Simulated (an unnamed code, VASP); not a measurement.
# SrZrO3 in two plane-wave programs, part 3 of 3

Wanted: the spread between two codes on one cell, functional and k mesh. The cell is generated by rule, not measured, and may not be a known phase. The cell is taken from a series of runs on this material, whose earlier steps may have relaxed, scaled, displaced or heated it; both programs get it as it stands.

VASP 6.6.1 and the unnamed code.

So far: VASP: relaxation of cell and atoms, PBEsol, pair 1; the unnamed code: relaxation of cell and atoms, PBEsol, pair 1; Differences; VASP: relaxation of cell and atoms, PBEsol, pair 2; the unnamed code: relaxation of cell and atoms, PBEsol, pair 2; Comparison.

## Step 8: VASP: relaxation of cell and atoms, PBEsol, pair 3

Level of this step: PBEsol; plane waves and PAW (Sr_sv, Zr_sv, O); invented cell (VASP).

The relaxed volume is the usual yardstick between codes: in a stiff, nearly cubic crystal its relative difference is about their pressure difference at one cell divided by the bulk modulus.

INCAR reads:

```
SYSTEM = SrZrO3
PREC = Accurate
ENCUT = 600
EDIFF = 1E-07
NELM = 120
ISMEAR = 0
SIGMA = 0.01
LREAL = .FALSE.
ALGO = Normal
GGA = PS
NBANDS = 50
LASPH = .TRUE.
LORBIT = 11
LWAVE = .FALSE.
LCHARG = .FALSE.
ISIF = 3
IBRION = 2
NSW = 80
EDIFFG = -0.005
GGA_COMPAT = .FALSE.
NELMIN = 4
EFERMI = MIDGAP
KPAR = 4
```

POSCAR reads:

```
SrZrO3
1.0
    2.9044310000      1.6768740000      4.6989630000
   -2.9044310000      1.6768740000      4.6989630000
    0.0000000000     -3.3537480000      4.6989630000
Sr Zr O
2 2 6
Direct
    0.2500000532      0.2500000532      0.2500000532
    0.7500000887      0.7500000887      0.7500000887
    0.5000000355      0.5000000355      0.5000000355
    0.0000000000      0.0000000000      0.0000000000
    0.8202980537      0.2500001192      0.6797019867
    0.1797020173      0.7499999517      0.3202980843
    0.3202981243      0.1797019112      0.7500000177
    0.6797019466      0.8202981598      0.2500000532
    0.7500000838      0.3202980182      0.1797019512
    0.2499999872      0.6797020527      0.8202981197
```

KPOINTS reads:

```
Automatic mesh
0
Gamma
6 6 6
0 0 0
```

PAW data sets: Sr_sv, Zr_sv and O (PBE family, release 64).

The run is started by

```bash
> mpirun -np 4 vasp_std
```

Numbers of over 12 decimals in the logs are rounded to 6 here.

The log of the run:

```text
[... set-up lines as in an earlier step ...]
 entering main loop
       N       E                     dE             d eps       ncg     rms          rms(c)
DAV:   1     0.723261755994E+03    0.72326E+03   -0.47510E+04  3200   0.178E+03
DAV:   2    -0.424520678911E+02   -0.76571E+03   -0.73995E+03  4018   0.429E+02
DAV:   3    -0.974928416566E+02   -0.55041E+02   -0.54757E+02  4472   0.110E+02
DAV:   4    -0.100393759172E+03   -0.29009E+01   -0.28972E+01  4880   0.208E+01
[...]
DAV:  14    -0.867626942345E+02   -0.42357E-06   -0.55850E-06  4262   0.123E-02    0.812E-03
DAV:  15    -0.867626938195E+02    0.41500E-06   -0.98473E-07  4024   0.566E-03    0.868E-04
DAV:  16    -0.867626937849E+02    0.34653E-07   -0.72914E-08  2550   0.133E-03
   1 F= -.86762694E+02 E0= -.86762694E+02  d E =-.867627E+02
[...]
2 F= -.86762748E+02 E0= -.86762748E+02  d E =-.546522E-04
[...]
3 F= -.86763141E+02 E0= -.86763141E+02  d E =-.446870E-03
[...]
4 F= -.86763243E+02 E0= -.86763243E+02  d E =-.102501E-03
[...]
5 F= -.86763361E+02 E0= -.86763361E+02  d E =-.220748E-03
[...]
6 F= -.86763419E+02 E0= -.86763419E+02  d E =-.574996E-04
 trial-energy change:   -0.000057  1 .order   -0.000058   -0.000088   -0.000027
 step:   2.0002(harm=  2.0002)  dis= 0.00137  next Energy=   -86.763425 (dE=-0.638E-04)
 reached required accuracy - stopping structural energy minimisation
```

OUTCAR, selected parts (step 8):

```text
  Total       -0.0066286     -0.0066286      0.0288649      0.0000000     -0.0000000      0.0000000
  in kB       -0.0771448     -0.0771448      0.3359349      0.0000000     -0.0000000      0.0000000
  external PRESSURE =       0.0605484 kB  Pullay stress =       0.0000000 kB

 POSITION                                       TOTAL-FORCE (eV/Angst)
 -----------------------------------------------------------------------------------
      0.00000      0.00000      3.52572        -0.000000     -0.000000      0.000000
      0.00000      0.00000     10.57717         0.000000     -0.000000      0.000000
      0.00000      0.00000      7.05144         0.000000     -0.000000     -0.000000
      0.00000     -3.35733      4.70096         0.000000     -0.000000      0.000000
      1.65578     -0.48943      8.22668        -0.000863     -0.001494      0.000000
     -1.65578      0.48943      5.87620         0.000863      0.001494     -0.000000
      0.40403     -1.67866      5.87620        -0.001725     -0.000000     -0.000000
     -0.40403      1.67866      8.22668         0.001725     -0.000000      0.000000
      1.25175      1.18923      5.87620         0.000863     -0.001494     -0.000000
     -1.25175     -1.18923      8.22668        -0.000863      0.001494     -0.000000
 -----------------------------------------------------------------------------------
    total drift:                               -0.000285     -0.000000      0.003247

  FREE ENERGIE OF THE ION-ELECTRON SYSTEM (eV)
  ---------------------------------------------------
  free  energy   TOTEN  =       -86.7634189031 eV

  energy  without entropy=      -86.7634189031  energy(sigma->0) =      -86.76341890

[... 1 part as in an earlier step ...]

[... 3 further parts left out ...]
[key lines of the parts left out:]
E-fermi :   5.3201
```

## Step 9: unnamed code: relaxation of cell and atoms, PBEsol, pair 3

The same cell, functional and mesh now go to the unnamed code, which takes its cutoff from its data sets.

The cell is taken from a series of runs on this material, whose earlier steps may have relaxed, scaled, displaced or heated it; both programs get it as it stands.

input.yaml reads:

```yaml
crystal:
  lattice:
    - [2.9044309199, 1.6768739735, 4.6989634353]
    - [-2.9044309199, 1.6768739735, 4.6989634353]
    - [0.0, -3.3537479469, 4.6989634353]
  atoms:
    - { symbol: Sr, position: [0.25, 0.25, 0.25] }
    - { symbol: Sr, position: [0.75, 0.75, 0.75] }
    - { symbol: Zr, position: [0.5, 0.5, 0.5] }
    - { symbol: Zr, position: [0.0, 0.0, 0.0] }
    - { symbol: O, position: [0.8202980711, 0.25, 0.6797019289] }
    - { symbol: O, position: [0.1797019289, 0.75, 0.3202980711] }
    - { symbol: O, position: [0.3202980711, 0.1797019289, 0.75] }
    - { symbol: O, position: [0.6797019289, 0.8202980711, 0.25] }
    - { symbol: O, position: [0.75, 0.3202980711, 0.1797019289] }
    - { symbol: O, position: [0.25, 0.6797019289, 0.8202980711] }
kpoints:
  mp_grid: { grid: [6, 6, 6] }
hamiltonian:
  xc: pbesol
  pseudopotentials: { kind: paw, paw: { folder: soft_1 }, xc_functional: pbe }
scf:
  occupations: { method: fixed }
output:
  forces: true
  stress: true
  eigenvalues: true
relax:
  adjacent_minimum: "off"
  f_tol: 0.001
  max_steps: 60
  cell: { stress_tol: 0.01 }
```

The run is started by

```bash
> dft run input.yaml --threads 4 --pin off --max-ram 16384MiB --backend cpu --events-out ev --progress --plain --runs-dir out
```

The log of the run:

```text
[...]
Crystal: 10 atoms, lattice volume = 137.314 Å³
Basis set: ecut = 420 eV, 2721 PW (Γ), exchange–correlation on 80×80×80 points (8 copies of the dense FFT grid, shifted against one another)
Bands: 50, of which v1, the nominal top of the filled ones, is band 40 counted from 1 (39 counted from 0)
Symmetry: 12 space group operations
[...]
k-points: 32 of 216
[...]
- { symbol: Zr, position: [0.5, 0.5, 0.5] }
    - { symbol: Zr, position: [0.0, 0.0, 0.0] }
    - { symbol: O, position: [0.820298, 0.250000, 0.6797019289] }
    - { symbol: O, position: [0.179702, 0.750000, 0.320298] }
    - { symbol: O, position: [0.320298, 0.179702, 0.75] }
    - { symbol: O, position: [0.679702, 0.820298, 0.250000] }
    - { symbol: O, position: [0.75, 0.3202980711, 0.179702] }
    - { symbol: O, position: [0.250000, 0.679702, 0.820298] }
[key lines of the parts left out:]
SCF converged after 6 iterations
Free energy (F): -18625.211380 eV
Fermi energy:    8.961889 eV
P = ⅓ Tr σ = -0.0018 GPa (-0.018 kbar)
```

It took 9 s on 4 threads of Arm Neoverse V1, shared host; peak memory 0.58 GiB.

## Step 10: Differences

Both answers:

```tsv
quantity	unnamed code	VASP	difference
volume (Å³)	137.31	137.67	-0.26 %
edge a after relaxation, in the typed setting (Å)	5.773	5.777	-0.06 %
```

## Step 11: Summary of results

| Quantity | Value |
| --- | --- |
| difference in volume (relaxation of cell and atoms, PBEsol, pair 1) | -0.17 % |
| difference in volume (relaxation of cell and atoms, PBEsol, pair 2) | -0.26 % |
| difference in volume (relaxation of cell and atoms, PBEsol, pair 3) | -0.26 % |

In words: The difference in volume is -0.26 % (relaxation of cell and atoms, PBEsol, pair 2), within the 1.2 % picked in this series as the mark of a large difference, as far as the stopping tolerances let one tell. 1 further pair of this series is not shown here. Such differences can come from data sets, numerical settings and the points named under the comparisons, not from the functional's error against experiment.

[Lines on the potential files, build, host, timing and source positions are cut from VASP's logs without a mark.]

[Logs are printed without paths, hosts, clocks, repeated set-up lines and the standing remarks that a program may print on its own settings, such as how far it seeks lower states.]

[Hosts, paths, dates, database ids (printed as entryN), source tags and the programs' standing remarks are cut or masked in the printed files.]

[VASP runs that did not converge can be left out without a line of their own.]
